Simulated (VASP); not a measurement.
Calculation: LDA (Ceperley-Alder, Perdew-Zunger) with spin-orbit coupling, VASP's LDA PAW potentials (set 64) (plane waves; VASP).

Input for VASP

**INCAR**
```
LORBIT=11
LSORBIT=.TRUE.
LCHARG=.FALSE.
LREAL=.FALSE.   # projection in real space or not
LMAXMIX=4
PREC=Accurate
GGA_COMPAT=.FALSE.
LNONCOLLINEAR=.TRUE.
SIGMA=0.136
LASPH=.TRUE.
ENCUT=300   # plane-wave cut-off (eV)
ALGO=Normal   # blocked Davidson
ISMEAR=0   # Gaussian
ISIF=2   # forces and stress, cell fixed
EDIFF=1E-6   # SCF stop (eV)
LWAVE=.FALSE.
NELM=100
ISYM=0
SYSTEM=FeI2
```

File POSCAR:
```
FeI2
1.0
  4.0662370000   0.0000000000   0.0000000000
 -2.0331180000   3.5214640000   0.0000000000
  0.0000000000   0.0000000000   7.0905880000
Fe I
1 2
direct
  0.0000000000   0.0000000000   0.0000000000
  0.3333330000   0.6666670000   0.2271600000
  0.6666670000   0.3333330000   0.7728400000
```

**KPOINTS**
```
K-points
0
G
  6 6 3
0 0 0
```

POTCAR, in this order: Fe I (LDA.64 set). Program: vasp_ncl. The INCAR's line for the spin-polarised start is left out here.

Output

OUTCAR:
```
 ion  position               nearest neighbor table
   1  0.000  0.000  0.000-   2 2.85   3 2.85   2 2.85   3 2.85   3 2.85   2 2.85
   2  0.333  0.667  0.227-   1 2.85   1 2.85   1 2.85
   3  0.667  0.333  0.773-   1 2.85   1 2.85   1 2.85
 Subroutine IBZKPT returns following result:
 Found    108 irreducible k-points:

 Following reciprocal coordinates:
            Coordinates               Weight
  0.000000  0.000000  0.000000      1.000000
  0.166667  0.000000  0.000000      1.000000
 -0.166667  0.000000  0.000000      1.000000
  0.000000  0.166667  0.000000      1.000000
  0.000000 -0.166667  0.000000      1.000000
 -0.166667  0.166667  0.000000      1.000000
  0.166667 -0.166667  0.000000      1.000000
  0.333333 -0.000000  0.000000      1.000000
 -0.333333  0.000000  0.000000      1.000000
  0.000000  0.333333  0.000000      1.000000
  0.000000 -0.333333  0.000000      1.000000
 -0.333333  0.333333  0.000000      1.000000
  0.333333 -0.333333  0.000000      1.000000
  0.500000 -0.000000  0.000000      1.000000
  0.000000  0.500000  0.000000      1.000000
  0.500000  0.500000  0.000000      1.000000
  0.166667  0.166667  0.000000      1.000000
 -0.166667 -0.166667  0.000000      1.000000
 -0.166667  0.333333  0.000000      1.000000
  0.166667 -0.333333  0.000000      1.000000
 -0.333333  0.166667  0.000000      1.000000
  0.333333 -0.166667  0.000000      1.000000
  0.333333  0.166667  0.000000      1.000000
 -0.333333 -0.166667  0.000000      1.000000
 -0.166667  0.500000  0.000000      1.000000
  0.166667  0.500000  0.000000      1.000000
  0.500000  0.333333  0.000000      1.000000
  0.500000 -0.333333  0.000000      1.000000
 -0.333333  0.500000  0.000000      1.000000
  0.333333  0.500000  0.000000      1.000000
  0.166667  0.333333  0.000000      1.000000
 -0.166667 -0.333333  0.000000      1.000000
  0.500000 -0.166667  0.000000      1.000000
  0.500000  0.166667  0.000000      1.000000
  0.333333  0.333333  0.000000      1.000000
 -0.333333 -0.333333  0.000000      1.000000
  0.000000  0.000000  0.333333      1.000000
  0.000000  0.000000 -0.333333      1.000000
  0.166667  0.000000  0.333333      1.000000
 -0.166667  0.000000 -0.333333      1.000000
   k-points           NKPTS =    108   k-points in BZ     NKDIM =    108   number of bands    NBANDS=     34
   number of dos      NEDOS =    301   number of ions     NIONS =      3
   total plane-waves  NPLWV =  23040
   dimension x,y,z NGX =    24 NGY =   24 NGZ =   40
   dimension x,y,z NGXF=    48 NGYF=   48 NGZF=   80
   ions per type =               1   2
   PREC   = accura    normal or accurate (medium, high low for compatibility)
   ISTART =      0    job   : 0-new  1-cont  2-samecut
   ICHARG =      2    charge: 1-file 2-atom 10-const
   ISPIN  =      1    spin polarized calculation?
   LNONCOLLINEAR =      T non collinear calculations
   LSORBIT =      T    spin-orbit coupling
   INIWAV =      1    electr: 0-lowe 1-rand  2-diag
   ENCUT  =  300.0 eV  22.05 Ry    4.70 a.u.   5.74  5.74 10.01*2*pi/ulx,y,z
   NELM   =    100;   NELMIN=  2; NELMDL= -5     # of ELM steps
   EDIFF  = 0.1E-05   stopping-criterion for ELM
   LREAL  =      F    real-space projection
   NLSPLINE    = F    spline interpolate recip. space projectors
   LMAXMIX     =    4 max onsite mixed and CHGCAR
   VOSKOWN=      0    Vosko Wilk Nusair interpolation
   EDIFFG = 0.1E-04   stopping-criterion for IOM
   NSW    =      0    number of steps for IOM
   NBLOCK =      1;   KBLOCK =      1    inner block; outer block
   IBRION =     -1    ionic relax: 0-MD 1-quasi-New 2-CG
   NFREE  =      0    steps in history (QN), initial steepest desc. (CG)
   ISIF   =      2    stress and relaxation
...
```

OSZICAR:
```
       N       E                     dE             d eps       ncg     rms          rms(c)
DAV:   1     0.120981779353E+03    0.12098E+03   -0.59685E+03  7344   0.720E+02
DAV:   2    -0.577131183063E+00   -0.12156E+03   -0.11421E+03  7464   0.204E+02
DAV:   3    -0.138145885182E+02   -0.13237E+02   -0.12820E+02  9554   0.754E+01
DAV:   4    -0.144231092038E+02   -0.60852E+00   -0.60643E+00 10072   0.200E+01
DAV:   5    -0.144404656629E+02   -0.17356E-01   -0.17344E-01  9740   0.323E+00    0.116E+01
DAV:   6    -0.154274381786E+02   -0.98697E+00   -0.14543E+01 10452   0.673E+01    0.276E+01
DAV:   7    -0.132941392069E+02    0.21333E+01   -0.26232E+01  9266   0.633E+01    0.784E+00
DAV:   8    -0.134033862455E+02   -0.10925E+00   -0.90829E-01  7986   0.667E+00    0.391E+00
DAV:   9    -0.132678967276E+02    0.13549E+00   -0.25754E-01 11004   0.127E+01    0.171E+00
DAV:  10    -0.132719284672E+02   -0.40317E-02   -0.10112E-01 11512   0.309E+00    0.960E-01
DAV:  11    -0.132711710375E+02    0.75743E-03   -0.10588E-02 10432   0.141E+00    0.402E-01
DAV:  12    -0.132717275695E+02   -0.55653E-03   -0.30717E-03 11202   0.481E-01    0.265E-01
DAV:  13    -0.132712975580E+02    0.43001E-03   -0.28752E-04 11196   0.354E-01    0.160E-01
DAV:  14    -0.132712744374E+02    0.23121E-04   -0.25525E-03 11038   0.297E-01    0.121E-01
DAV:  15    -0.132712396679E+02    0.34770E-04   -0.12555E-04 10184   0.238E-01    0.400E-02
DAV:  16    -0.132712401914E+02   -0.52356E-06   -0.35475E-05 11052   0.974E-02    0.190E-02
DAV:  17    -0.132712409773E+02   -0.78591E-06   -0.36817E-06  8506   0.132E-02
   1 F= -.13271241E+02 E0= -.13249173E+02  d E =-.441362E-01  mag=    -0.0002    -0.0002     3.9538
```

File OUTCAR:
```
------------------------ aborting loop because EDIFF is reached ----------------------------------------
  FORCE on cell =-STRESS in cart. coord.  units (eV):
  Direction    XX          YY          ZZ          XY          YZ          ZX
  --------------------------------------------------------------------------------------
  Total       -3.0840552     -3.0838765     -2.3247885      0.0001470     -0.0000281      0.0000770
  in kB      -48.6669949    -48.6641758    -36.6856183      0.0023198     -0.0004435      0.0012147
  external PRESSURE =     -44.6722630 kB  Pullay stress =       0.0000000 kB
  volume of cell :      101.53
      direct lattice vectors                 reciprocal lattice vectors
     4.066237000  0.000000000  0.000000000     0.245927623  0.141986366  0.000000000
    -2.033118000  3.521464000  0.000000000     0.000000000  0.283972802  0.000000000
     0.000000000  0.000000000  7.090588000     0.000000000  0.000000000  0.141032027
 POSITION                                       TOTAL-FORCE (eV/Angst)
 -----------------------------------------------------------------------------------
      0.00000      0.00000      0.00000         0.000000      0.000000     -0.000001
     -0.00000      2.34764      1.61070         0.000001     -0.000001     -0.509466
      2.03312      1.17382      5.47989        -0.000002      0.000001      0.509467
 -----------------------------------------------------------------------------------
    total drift:                                0.000000     -0.000000     -0.000000
  FREE ENERGIE OF THE ION-ELECTRON SYSTEM (eV)
  ---------------------------------------------------
  free  energy   TOTEN  =       -13.2712409773 eV

  energy  without entropy=      -13.2271048099  energy(sigma->0) =      -13.24917289

 total charge

# of ion       s       p       d       tot
------------------------------------------
    1        0.294   0.264   6.078   6.636
    2        1.517   2.739   0.024   4.281
    3        1.517   2.739   0.024   4.281
--------------------------------------------------
tot          3.328   5.743   6.126  15.198

 magnetization (x)

# of ion       s       p       d       tot
------------------------------------------
    1       -0.000  -0.000  -0.000  -0.000
    2       -0.000  -0.000  -0.000  -0.000
    3       -0.000  -0.000  -0.000  -0.000
--------------------------------------------------
tot         -0.000  -0.000  -0.000  -0.000

 magnetization (y)

# of ion       s       p       d       tot
------------------------------------------
    1       -0.000  -0.000  -0.000  -0.000
    2       -0.000  -0.000  -0.000  -0.000
    3       -0.000  -0.000  -0.000  -0.000
--------------------------------------------------
tot         -0.000  -0.000  -0.000  -0.000

 magnetization (z)

# of ion       s       p       d       tot
------------------------------------------
    1        0.020   0.019   3.285   3.324
    2        0.009   0.155   0.001   0.165
    3        0.009   0.155   0.001   0.165
--------------------------------------------------
tot          0.038   0.329   3.288   3.655

 Ion:    1  E_soc:     -0.0121863

 Ion:    2  E_soc:     -0.2900560

 Ion:    3  E_soc:     -0.2900560
```
(Selected blocks of OUTCAR.)

OUTCAR:
```
 val. band max:        3.2409589509   @ k =   0.0000   0.0000  -0.3333

 cond. band min:       3.2862340729   @ k =   0.0000   0.0000   0.0000


 Fermi energy:         3.2632460953

 k-point     1 :       0.0000    0.0000    0.0000
  band No.  band energies     occupation
      1     -10.2912      1.00000
      2     -10.1252      1.00000
      3      -9.5339      1.00000
      4      -9.3847      1.00000
      5      -1.8620      1.00000
      6      -1.5453      1.00000
      7      -0.6007      1.00000
      8      -0.4980      1.00000
      9       0.4674      1.00000
     10       0.4678      1.00000
     11       0.5396      1.00000
     12       0.7918      1.00000
     13       1.1262      1.00000
     14       1.2483      1.00000
     15       1.2850      1.00000
     16       2.3919      1.00000
     17       2.4151      1.00000
     18       2.4259      1.00000
     19       2.6075      1.00000
     20       2.6105      1.00000
     21       3.0728      0.97617
     22       3.0835      0.96923
     23       3.1896      0.77821
     24       3.2862      0.40554
     25       4.4018      0.00000
     26       4.6796      0.00000
     27       5.8289      0.00000
     28       6.2026      0.00000
     29       7.0264      0.00000
     30       7.2427      0.00000
     31       9.0329      0.00000
     32       9.0905      0.00000
     33       9.4461      0.00000
     34       9.4848      0.00000

 k-point     2 :       0.1667    0.0000    0.0000
  band No.  band energies     occupation
      1     -10.1297      1.00000
      2      -9.9660      1.00000
      3      -9.4605      1.00000
      4      -9.3086      1.00000
      5      -1.6518      1.00000
      6      -1.3573      1.00000
      7      -0.7190      1.00000
      8      -0.4935      1.00000
      9       0.0563      1.00000
     10       0.2352      1.00000
     11       0.3860      1.00000
     12       0.5499      1.00000
     13       0.7291      1.00000
     14       0.9528      1.00000
...
```

At this cut-off the stress carries a Pulay error, which pulls relaxed volumes low. The run starts from 4 μB on Fe along z and none on I; with one Fe per cell, the order is ferromagnetic, and antiferromagnetic order was not tried. The result is a metal: the printed band edges are only the mesh levels nearest the Fermi energy, not the edges of a gap.

The structure comes from a computed database's FeI2 entry (P-3m1); how it stands against other phases isn't given here. The cell was not relaxed at this level. The run is one of a series of settings (GGA_COMPAT = .FALSE., ISPIN removed, ISYM = 0, LNONCOLLINEAR = .TRUE., LSORBIT = .TRUE., another spin-polarised start, program vasp_ncl against the base run), some of them coarse on purpose.
